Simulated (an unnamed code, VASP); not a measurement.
# CsPbCl3 in two plane-wave programs

One calculation is typed for both programs; each brings its own data sets. How far apart do they land? The cell is generated by rule, not measured, and may not be a known phase. The cell is taken from a series of runs on this material, whose earlier steps may have relaxed, scaled, displaced or heated it; both programs get it as it stands.

Method: plane waves, with VASP 6.6.1 beside it; PBE, in the unnamed code.

### Step 1. Starting point

The structure is trigonal, space group R-3c (No. 167). Conventional cell: a = 8.125 Å, b = 8.125 Å, c = 19.408 Å, α = 90.00°, β = 90.00°, γ = 120.00°. Cs has 9 Cl at 3.56 to 4.03 Å nearest. Pb has 6 Cl at 2.89 Å nearest. Nearest to Cl lie 2 Pb at 2.89 Å and 3 Cs at 3.56 to 4.03 Å. Farther neighbours and most contacts between anions are not listed.

Coordinates:

```cif
data_structure
_symmetry_space_group_name_H-M 'P 1'
_symmetry_Int_Tables_number 1
_cell_length_a 7.9911
_cell_length_b 7.9911
_cell_length_c 7.9911
_cell_angle_alpha 61.114
_cell_angle_beta 61.114
_cell_angle_gamma 61.114
_cell_volume 369.88
loop_
_atom_site_label
_atom_site_type_symbol
_atom_site_fract_x
_atom_site_fract_y
_atom_site_fract_z
_atom_site_occupancy
Cs1 Cs 0.75000 0.75000 0.75000 1
Cs2 Cs 0.25000 0.25000 0.25000 1
Pb3 Pb 0.50000 0.50000 0.50000 1
Pb4 Pb 0.00000 0.00000 0.00000 1
Cl5 Cl 0.31248 0.75000 0.18752 1
Cl6 Cl 0.68752 0.25000 0.81248 1
Cl7 Cl 0.18752 0.31248 0.75000 1
Cl8 Cl 0.81248 0.68752 0.25000 1
Cl9 Cl 0.25000 0.81248 0.68752 1
Cl10 Cl 0.75000 0.18752 0.31248 1
```

### Step 2. The unnamed code: relaxation of cell and atoms, PBE, pair 1

The unnamed code runs on its PAW soft_1 files.

The relaxed volume is the usual yardstick between codes: in a stiff, nearly cubic crystal its relative difference is about their pressure difference at one cell divided by the bulk modulus.

Contents of input.yaml:

```yaml
crystal:
  lattice:
    - [4.0626493461, 2.3455716936, 6.4692838545]
    - [-4.0626493461, 2.3455716936, 6.4692838545]
    - [0.0, -4.6911433872, 6.4692838545]
  atoms:
    - { symbol: Cs, position: [0.75, 0.75, 0.75] }
    - { symbol: Cs, position: [0.25, 0.25, 0.25] }
    - { symbol: Pb, position: [0.5, 0.5, 0.5] }
    - { symbol: Pb, position: [0.0, 0.0, 0.0] }
    - { symbol: Cl, position: [0.3124766136, 0.75, 0.1875233864] }
    - { symbol: Cl, position: [0.6875233864, 0.25, 0.8124766136] }
    - { symbol: Cl, position: [0.1875233864, 0.3124766136, 0.75] }
    - { symbol: Cl, position: [0.8124766136, 0.6875233864, 0.25] }
    - { symbol: Cl, position: [0.25, 0.8124766136, 0.6875233864] }
    - { symbol: Cl, position: [0.75, 0.1875233864, 0.3124766136] }
kpoints:
  mp_grid: { grid: [6, 6, 6] }
hamiltonian:
  xc: pbe
  pseudopotentials: { kind: paw, paw: { folder: soft_1 } }
scf:
  occupations: { method: fixed }
output:
  forces: true
  stress: true
  eigenvalues: true
relax:
  adjacent_minimum: "off"
  f_tol: 0.001
  max_steps: 60
  cell: { stress_tol: 0.01 }
```

Run with:

```console
> dft run input.yaml --threads 8 --pin off --max-ram 16384MiB --backend cpu --events-out ev --progress --plain --runs-dir out
```

Numbers of over 12 decimals in the logs are rounded to 6 here.

Output:

```text
Engine: dft, aarch64-unknown-linux-gnu
Pseudopotentials: kind: paw
Pseudopotential: Cs, paw, valence charge 9, recommended cutoff 420 eV (normal), soft_1/Cs.paw
Pseudopotential: Pb, paw, valence charge 14, recommended cutoff 420 eV (normal), soft_1/Pb.paw
Pseudopotential: Cl, paw, valence charge 7, recommended cutoff 420 eV (normal), soft_1/Cl.paw
Functional definition: PBE
  parameter kappa = 0.804
  parameter beta = 0.066725
  exchange = pbe_x(kappa = kappa, mu = beta*pi^2/3)
  correlation = pbe_c(beta = beta)
Crystal: 10 atoms, lattice volume = 369.884 Å³
Basis set: ecut = 420 eV, 7209 PW (Γ), exchange–correlation on 108×108×108 points (8 copies of the dense FFT grid, shifted against one another)
Bands: 54, of which v1, the nominal top of the filled ones, is band 44 counted from 1 (43 counted from 0)
Symmetry: 12 space group operations
Space group: R-3c (ITA 167), of the structure as read, at distance tolerance 7.2e-5 Å
k-points: 32 of 216
Non-local potential: Cs, projectors of the file, l = 0: 3, l = 1: 2, l = 2: 2, l = 3: 2
Non-local potential: Pb, projectors of the file, l = 0: 2, l = 1: 2, l = 2: 2, l = 3: 1
Non-local potential: Cl, projectors of the file, l = 0: 2, l = 1: 2, l = 2: 1
PAW form: soft (Blöchl's): semilocal exchange-correlation on the pseudo side does not see the compensation charge
PAW one-centre angular grid: Cs, 194 points (default); XC on 64 Gauss nodes
PAW one-centre angular grid: Pb, 590 points (default); XC on 64 Gauss nodes
PAW one-centre angular grid: Cl, 110 points (default); XC on 64 Gauss nodes
Initial density: superposition of atomic densities (chi_scale 0.1, normalization cell, long waves kept (reshape's long-wave potential 0.01 eV rms))
Initial wavefunctions: pseudopotential atomic-orbital guess
Functional: x = pbe(κ = 0.804, μ = 0.219515), c = pbe(β = 0.066725)
SCF iter   1: F=—  HF=-41654.194192 eV  |F-HF|=—  |Δ(HF+E_count)|=         —  Δρ=2.30e-2  dr2=4.74e0  ethr=3.10e-3  ⟨swp⟩=6.2  Hψ=6682  notcnv=0  defer=215
preconditioner: auto → Resta (q_TF=auto, 2.148 Å⁻¹)  ε∞=2.9  [insulator: Δε(μ)=2.197 eV  Ē_g=12.755 eV  n_scr=58 (ndim 8)  ℏωp=17.7 eV  f_vac=0.014  ε∞_Penn≈2.9]
SCF iter   2: F=—  HF=-41652.636321 eV  |F-HF|=—  |Δ(HF+E_count)|=    1.56e0  Δρ=1.13e-2  dr2=1.56e0  ethr=3.10e-3  ⟨swp⟩=3.5  Hψ=3207  notcnv=0  defer=238
SCF iter   3: F=—  HF=-41651.921512 eV  |F-HF|=—  |Δ(HF+E_count)|=   7.15e-1  Δρ=3.06e-3  dr2=7.25e-2  ethr=1.78e-3  ⟨swp⟩=4.1  Hψ=3498  notcnv=0  defer=239
SCF iter   4: F=—  HF=-41651.906497 eV  |F-HF|=—  |Δ(HF+E_count)|=   1.50e-2  Δρ=1.17e-3  dr2=6.88e-3  ethr=8.24e-5  ⟨swp⟩=3.3  Hψ=3023  notcnv=0  defer=251
SCF iter   5: F=—  HF=-41651.908841 eV  |F-HF|=—  |Δ(HF+E_count)|=   2.34e-3  Δρ=2.04e-4  dr2=1.52e-4  ethr=7.82e-6  ⟨swp⟩=3.7  Hψ=2609  notcnv=0  defer=255
SCF iter   6: F=—  HF=-41651.909089 eV  |F-HF|=—  |Δ(HF+E_count)|=   2.48e-4  Δρ=4.03e-5  dr2=6.91e-6  ethr=1.73e-7  ⟨swp⟩=2.0  Hψ=2980  notcnv=0  defer=252
SCF iter   7: F=—  HF=-41651.909028 eV  |F-HF|=—  |Δ(HF+E_count)|=   6.14e-5  Δρ=1.11e-5  dr2=3.96e-7  ethr=7.85e-9  ⟨swp⟩=2.0  Hψ=3051  notcnv=0  defer=237
SCF iter   8: F=-41651.909028 eV  HF=-41651.909028 eV  |F-HF|=1.30e-8  |Δ(HF+E_count)|=   7.06e-7  Δρ=1.71e-6  dr2=1.48e-8  ethr=1.14e-10  ⟨swp⟩=18.6  Hψ=11899  notcnv=0
SCF 1 converged in 8 iterations: F = -41651.909028 eV  dr2 = 1.48e-8
  greatest PAW one-centre occupation: 0.983 electrons in one spin orbital (limit 2), on the Pb atom at site 3 (counted from 0), in its partial waves of l = 2
relax step   1: F+E_penalty+E_count = -41651.90902824 eV  Δ(F+E_penalty+E_count) = +0.000e0 eV  max|allowed force component| = 4.792e-4 eV/Å  Δτ_max = 0.0000 Å  P = -0.009 GPa  Ω = 369.884 Å³  (8 SCF iters, dr2 threshold 1.00e-7 eV, accepted)
Initial density: handed on by an earlier stage of this run
Initial wavefunctions: pseudopotential atomic-orbital guess (no wavefunctions were taken with the density)
iter 1 solved again at ethr=1.72e-7 eV; its pass at ethr=3.10e-3 eV (dr2=1.51e-4 eV) is discarded
SCF iter   1: F=—  HF=-41651.909104 eV  |F-HF|=—  |Δ(HF+E_count)|=         —  Δρ=1.76e-6  dr2=1.44e-8  ethr=1.72e-7  ⟨swp⟩=4.0  Hψ=11787  notcnv=0  defer=254
eigensolver tolerance schedule: the retry pair's looser diagonalisation over-reported the residual by 10473.66 of it (diagonalisation noise at 1.39 of the residual, at the tolerance the schedule requests for it); recorded, not acted on — ethr = c·dr2/N_el stays at c = 1.0e-1
preconditioner: auto → Resta (q_TF=auto, 2.148 Å⁻¹)  ε∞=2.8  [insulator: Δε(μ)=2.459 eV  Ē_g=13.033 eV  n_scr=58 (ndim 8)  ℏωp=17.7 eV  f_vac=0.096  ε∞_Penn≈2.8]
SCF iter   2: F=—  HF=-41651.909028 eV  |F-HF|=—  |Δ(HF+E_count)|=   7.53e-5  Δρ=1.03e-6  dr2=5.22e-9  ethr=1.64e-11  ⟨swp⟩=3.5  Hψ=4081  notcnv=0  defer=246
SCF iter   3: F=—  HF=-41651.909028 eV  |F-HF|=—  |Δ(HF+E_count)|=   7.60e-9  Δρ=3.01e-7  dr2=5.26e-10  ethr=5.93e-12  ⟨swp⟩=2.0  Hψ=2412  notcnv=0  defer=246
SCF iter   4: F=—  HF=-41651.909028 eV  |F-HF|=—  |Δ(HF+E_count)|=  6.40e-10  Δρ=1.22e-7  dr2=7.64e-11  ethr=1.00e-12  ⟨swp⟩=2.0  Hψ=2352  notcnv=0  defer=246
SCF iter   5: F=—  HF=-41651.909028 eV  |F-HF|=—  |Δ(HF+E_count)|=  3.64e-11  Δρ=2.72e-8  dr2=4.37e-12  ethr=1.00e-12  ⟨swp⟩=1.0  Hψ=1580  notcnv=0  defer=246
SCF iter   6: F=-41651.909028 eV  HF=-41651.909028 eV  |F-HF|=7.28e-12  |Δ(HF+E_count)|=  1.46e-11  Δρ=6.93e-9  dr2=1.75e-13  ethr=1.00e-12  ⟨swp⟩=19.7  Hψ=13008  notcnv=0
SCF 2 converged in 6 iterations: F = -41651.909028 eV  dr2 = 1.75e-13
relax step   2: F+E_penalty+E_count = -41651.90902824 eV  Δ(F+E_penalty+E_count) = -4.038e-9 eV  max|allowed force component| = 4.770e-4 eV/Å  Δτ_max = 0.0000 Å  P = -0.009 GPa  Ω = 369.884 Å³  stress off target by 9.27e-3 GPa  SCF on the basis re-selected at this cell (its energy is not comparable with the rows above)  (6 SCF iters)
basis re-selected at this cell: Δ(F+E_penalty+E_count) = -4.038e-9 eV, ΔP = -0.000 GPa vs the last step (what re-selecting the basis moved, of the pressure what is left beyond the Pulay correction that the steps carried, after the strain that the cell walked since its last selection, with what the two solves' SCF thresholds leave and, on support functions, any second-order correction that the steps lacked; it is no m [...]
SCF converged after 6 iterations
Free energy (F): -41651.909028 eV
Harris-Foulkes:  -41651.909028 eV  (|F-HF|=7.28e-12)
Internal energy: -41651.909028 eV  (E = F + TS)
E sigma→0 (E₀):  -41651.909028 eV
Fermi energy:    2.998917 eV
--- Per-component energies (eV) ---
  E_band       = -504.714815
  E_kinetic    = 1784.318911
  E_local      = -5232.336346  (includes V_loc(G=0)·N_el)
  E_nonlocal   = 842.889630
  E_hartree    = 1955.882864
  E_xc         = -1419.083049
  E_vxc        = -1253.516437  (∫ρ·V_xc dr)
  E_paw        = -34854.029558  (= ΣΔE_a)
  E_vpaw       = -557.836954  (= ΣTr[D̂ρ^β])
  E_aug_tail   = 0.000633  (compensation charges beyond the density's cutoff)
  E_ewald      = -4729.552112
  E_smearing   = -0.000000  (= −TS)
  E_closure    = 0.000000  (closes the sum)
  Σ components = -41651.909028   (vs F -41651.909028, Δ=0.00e0)
--- Forces (eV/Å), atoms counted from 1 ---
  atom   1  Cs    -0.00000000    -0.00000000    -0.00000000
  atom   2  Cs     0.00000000     0.00000000     0.00000000
  atom   3  Pb     0.00000000     0.00000000     0.00000000
  atom   4  Pb     0.00000000     0.00000000    -0.00000000
  atom   5  Cl    -0.00023849    -0.00041307    -0.00000000
  atom   6  Cl     0.00023849     0.00041307     0.00000000
  atom   7  Cl     0.00047697    -0.00000000     0.00000000
  atom   8  Cl    -0.00047697     0.00000000    -0.00000000
  atom   9  Cl     0.00023849    -0.00041307    -0.00000000
  atom  10  Cl    -0.00023849     0.00041307     0.00000000
  max |Σ_I F_I| component: 4.34e-19 eV/Å
--- Stress (GPa, compression-positive) ---
       -0.009269       0.000000      -0.000000
        0.000000      -0.009269      -0.000000
       -0.000000      -0.000000      -0.007913
  P = ⅓ Tr σ = -0.0088 GPa (-0.088 kbar)
--- Band table (eV; the first three rows and the last of 32) ---
  k-point 0: bands = [... 40 lower, 1.4201, 1.4201, 1.4659, 2.9989, 5.4582, 5.5309, 5.5309, 7.2116, ... 6 higher]
  k-point 1: bands = [... 40 lower, 1.3974, 1.4027, 1.4683, 2.6966, 5.6730, 5.7627, 5.8410, 7.3817, ... 6 higher]
  k-point 2: bands = [... 40 lower, 1.3422, 1.3649, 1.4701, 2.0827, 6.2282, 6.3617, 6.5217, 7.5942, ... 6 higher]
  k-point 31: bands = [... 40 lower, 1.2203, 1.2203, 1.6655, 1.6655, 7.0839, 7.0839, 7.2015, 7.2015, ... 6 higher]
--- Relaxed structure (1 steps of the walk, 1 accepted, 1 SCFs on fresh bases) ---
  F+E_penalty+E_count = -41651.90902824 eV   max|allowed force component| = 4.770e-4 eV/Å   (the final SCF, on the basis selected at the relaxed cell)
  cell:  # Å, volume = 369.8840 Å³
    - [4.062649, 2.345572, 6.4692838545]
    - [-4.062649, 2.345572, 6.4692838545]
    - [0.0, -4.691143, 6.4692838545]
  atoms:
    - { symbol: Cs, position: [0.750000, 0.750000, 0.750000] }
    - { symbol: Cs, position: [0.250000, 0.250000, 0.250000] }
    - { symbol: Pb, position: [0.500000, 0.500000, 0.500000] }
    - { symbol: Pb, position: [0.0, 0.0, 0.0] }
    - { symbol: Cl, position: [0.3124766136, 0.75, 0.187523] }
    - { symbol: Cl, position: [0.6875233864, 0.250000, 0.8124766136] }
    - { symbol: Cl, position: [0.187523, 0.312477, 0.75] }
    - { symbol: Cl, position: [0.812477, 0.6875233864, 0.250000] }
    - { symbol: Cl, position: [0.250000, 0.812477, 0.687523] }
    - { symbol: Cl, position: [0.75, 0.187523, 0.3124766136] }
```

Wall time 14 s (8 threads of Arm Neoverse V1, shared host); peak memory 1.5 GiB.

(Continued in part 2 of 2.)

[Lines on the potential files, build, host, timing and source positions are cut from VASP's logs without a mark.]

[Logs are printed without paths, hosts, clocks, repeated set-up lines and the standing remarks that a program may print on its own settings, such as how far it seeks lower states.]

[Hosts, paths, dates, database ids (printed as entryN), source tags and the programs' standing remarks are cut or masked in the printed files.]

[VASP runs that did not converge can be left out without a line of their own.]
